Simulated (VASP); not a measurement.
Input:

```
CELL_PARAMETERS angstrom
      2.74013     0.00000     0.00000
     -0.91338     2.58341     0.00000
      0.00000     0.00000    26.25330
ATOMIC_POSITIONS crystal
  Mo 0.50000 0.50000 0.32956
  Mo 0.00000 0.00000 0.41478
  Mo 0.50000 0.50000 0.50000
  Mo 0.00000 0.00000 0.58522
  Mo 0.50000 0.50000 0.67044
```

Calculation: PBE GGA, VASP's PBE PAW potentials (set 64) (plane waves; VASP). Run with PREC = Normal, EDIFF = 1E-5, 400 eV cut-off, 11×11×1 Γ-centred mesh, first-order Methfessel-Paxton smearing of 0.10 eV, potentials Mo_sv.

The ions are relaxed. Give the cell that the relaxation ends in.

```
CELL_PARAMETERS angstrom
      2.74013     0.00000     0.00000
     -0.91338     2.58341     0.00000
      0.00000     0.00000    26.25330
ATOMIC_POSITIONS crystal
  Mo 0.50000 0.50000 0.33357
  Mo 0.00000 0.00000 0.41419
  Mo 0.50000 0.50000 0.50000
  Mo 0.00000 0.00000 0.58581
  Mo 0.50000 0.50000 0.66643
```

How much energy does the relaxation gain?

The energy (σ→0) changes by -15.8 meV/atom, in 9 ionic steps.

| step | E(σ→0) (eV) | max force (eV/Å) | pressure (GPa) | volume (Å³) |
|---|---|---|---|---|
| 1 | -52.1250 | 0.646 | -3.89 | 185.84 |
| 2 | -52.1799 | 0.355 | -3.23 | 185.84 |
| 3 | -52.1908 | 0.240 | -2.54 | 185.84 |
| 4 | -52.1918 | 0.141 | -2.73 | 185.84 |
| 5 | -52.1918 | 0.148 | -2.70 | 185.84 |
| 6 | -52.1956 | 0.125 | -2.53 | 185.84 |
| 7 | -52.2027 | 0.073 | -1.98 | 185.84 |
| 8 | -52.1972 | 0.140 | -0.85 | 185.84 |
| 9 | -52.2040 | 0.029 | -1.66 | 185.84 |

The cell is a thin slab with vacuum, built from Mo (bcc): (110) face.
